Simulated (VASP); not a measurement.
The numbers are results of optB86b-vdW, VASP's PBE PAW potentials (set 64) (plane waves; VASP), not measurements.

The input files of a VASP run:

**INCAR**
```
SYSTEM = CuAu
PREC = Accurate; ENCUT = 520; LREAL = .FALSE.
LASPH = .TRUE.; ICHARG = 11
EDIFF = 1E-7; NELM = 100; ALGO = Normal
LMAXMIX = 6
ISMEAR = 0; SIGMA = 0.05
GGA = MK; LUSE_VDW = .TRUE.; AGGAC = 0.0
PARAM1 = 0.1234; PARAM2 = 1.0
LWAVE = .FALSE.; LCHARG = .FALSE.; LORBIT = 11
```

File POSCAR:
```
CuAu
1
    2.8632420182    -0.0000000000     0.0000000000
    0.0000000000     2.8632420182     0.0000000000
    0.0000000000    -0.0000000000     3.5681571371
Cu Au
1 1
Direct
  0.0000000000   0.0000000000   0.0000000000
  0.5000000000   0.5000000000   0.5000000000
```

**KPOINTS**
```
k-points along high-symmetry lines
10
Line-mode
Reciprocal
  0.000000   0.000000   0.000000 ! GAMMA
  0.000000   0.500000   0.000000 ! X

  0.000000   0.500000   0.000000 ! X
  0.500000   0.500000   0.000000 ! M

  0.500000   0.500000   0.000000 ! M
  0.000000   0.000000   0.000000 ! GAMMA

  0.000000   0.000000   0.000000 ! GAMMA
  0.000000   0.000000   0.500000 ! Z

  0.000000   0.000000   0.500000 ! Z
  0.000000   0.500000   0.500000 ! R

  0.000000   0.500000   0.500000 ! R
  0.500000   0.500000   0.500000 ! A

  0.500000   0.500000   0.500000 ! A
  0.000000   0.000000   0.500000 ! Z

  0.000000   0.500000   0.000000 ! X
  0.000000   0.500000   0.500000 ! R

  0.500000   0.500000   0.000000 ! M
  0.500000   0.500000   0.500000 ! A
```

POTCAR, in this order: Cu Au (PBE.64 set). Program: vasp_std. Read from the step before: CHGCAR.

Output

OUTCAR:
```
 ion  position               nearest neighbor table
   1  0.000  0.000  0.000-   2 2.70   2 2.70   2 2.70   2 2.70   2 2.70   2 2.70   2 2.70   2 2.70
  LATTYP: Found a simple tetragonal cell.
 ALAT       =     2.8632420182
 C/A-ratio  =     1.2461947381
 Subroutine PRICEL returns:
 Original cell was already a primitive cell.
 Subroutine GETGRP returns: Found 16 space group operations
The static configuration has the point symmetry D_4h.
The dynamic configuration has the point symmetry D_4h.
 Subroutine INISYM returns: Found 16 space group operations
   k-points           NKPTS =     90   k-points in BZ     NKDIM =     90   number of bands    NBANDS=     15
   number of dos      NEDOS =    301   number of ions     NIONS =      2
   total plane-waves  NPLWV =  16128
   dimension x,y,z NGX =    24 NGY =   24 NGZ =   28
   dimension x,y,z NGXF=    48 NGYF=   48 NGZF=   56
   ions per type =               1   1
   PREC   = accura    normal or accurate (medium, high low for compatibility)
   ISTART =      0    job   : 0-new  1-cont  2-samecut
   ICHARG =     11    charge: 1-file 2-atom 10-const
   ISPIN  =      1    spin polarized calculation?
   LNONCOLLINEAR =      F non collinear calculations
   LSORBIT =      F    spin-orbit coupling
   INIWAV =      1    electr: 0-lowe 1-rand  2-diag
   ENCUT  =  520.0 eV  38.22 Ry    6.18 a.u.   5.32  5.32  6.63*2*pi/ulx,y,z
   NELM   =    100;   NELMIN=  2; NELMDL= -5     # of ELM steps
   EDIFF  = 0.1E-06   stopping-criterion for ELM
   LREAL  =      F    real-space projection
   NLSPLINE    = F    spline interpolate recip. space projectors
   LMAXMIX     =    6 max onsite mixed and CHGCAR
   VOSKOWN=      0    Vosko Wilk Nusair interpolation
   EDIFFG = 0.1E-05   stopping-criterion for IOM
   NSW    =      0    number of steps for IOM
   NBLOCK =      1;   KBLOCK =      1    inner block; outer block
   IBRION =     -1    ionic relax: 0-MD 1-quasi-New 2-CG
   NFREE  =      0    steps in history (QN), initial steepest desc. (CG)
   ISIF   =      2    stress and relaxation
   ISYM   =      2    0-nonsym 1-usesym 2-fastsym
   TEIN   =    0.0    initial temperature
   TEBEG  =    0.0;   TEEND  =   0.0 temperature during run
...
```

### OSZICAR
```
       N       E                     dE             d eps       ncg     rms          rms(c)
DAV:   1     0.138577737556E+03    0.13858E+03   -0.11664E+04  2841   0.215E+03
DAV:   2     0.386810652314E+01   -0.13471E+03   -0.12668E+03  2742   0.337E+02
DAV:   3    -0.874750224748E+00   -0.47429E+01   -0.46144E+01  3358   0.730E+01
DAV:   4    -0.930851671953E+00   -0.56101E-01   -0.56065E-01  3284   0.679E+00
DAV:   5    -0.932648355234E+00   -0.17967E-02   -0.17967E-02  4029   0.130E+00
DAV:   6    -0.932682150994E+00   -0.33796E-04   -0.33796E-04  3533   0.117E-01
DAV:   7    -0.932682794285E+00   -0.64329E-06   -0.64356E-06  3971   0.149E-02
DAV:   8    -0.932682796617E+00   -0.23324E-08   -0.16501E-08  2634   0.106E-03
   1 F= -.93268280E+00 E0= -.93118960E+00  d E =-.298640E-02
```

### OUTCAR
```
 val. band max:        8.0915027530   @ k =   0.0000   0.5000   0.1667

 cond. band min:       8.0965718698   @ k =   0.0000   0.5000   0.1111



 k-point     1 :       0.0000    0.0000    0.0000
  band No.  band energies     occupation
      1      -1.1639      2.00000
      2       2.0829      2.00000
      3       2.2088      2.00000
      4       4.4349      2.00000
      5       4.4349      2.00000
      6       5.3518      2.00000
      7       5.8163      2.00000
      8       6.4509      2.00000
      9       6.8330      2.00000
     10       7.0483      2.00000
     11       7.0483      2.00000
     12      11.4085      0.00000
     13      17.4131      0.00000
     14      17.9008      0.00000
     15      17.9008      0.00000

 k-point     2 :       0.0000    0.0556    0.0000
  band No.  band energies     occupation
      1      -1.0946      2.00000
      2       2.1183      2.00000
      3       2.2446      2.00000
      4       4.4006      2.00000
      5       4.4515      2.00000
      6       5.3257      2.00000
      7       5.8264      2.00000
      8       6.4446      2.00000
      9       6.7998      2.00000
     10       6.9526      2.00000
     11       7.0325      2.00000
     12      11.5956      0.00000
     13      16.9721      0.00000
     14      17.8832      0.00000
     15      18.0226      0.00000

 k-point     3 :       0.0000    0.1111    0.0000
  band No.  band energies     occupation
      1      -0.8904      2.00000
      2       2.2054      2.00000
      3       2.3671      2.00000
      4       4.2999      2.00000
      5       4.5006      2.00000
      6       5.2493      2.00000
      7       5.8517      2.00000
      8       6.4301      2.00000
      9       6.7092      2.00000
     10       6.7163      2.00000
     11       6.9855      2.00000
     12      12.1054      0.00000
     13      15.8896      0.00000
     14      17.8730      0.00000
     15      18.3784      0.00000

...
```

The density is held fixed in this step, so its total energy and stress have no physical meaning. Unless said otherwise, spin-orbit coupling is left out, though it shifts the bands of the heavy elements here.

The compound is CuAu in the L1_0 structure, a metal. The "val. band max" and "cond. band min" in the log are therefore no band edges, and their small distance is no gap: it comes from the finite set of k-points on the path, which also sets the Fermi level and occupations here. It was relaxed first.
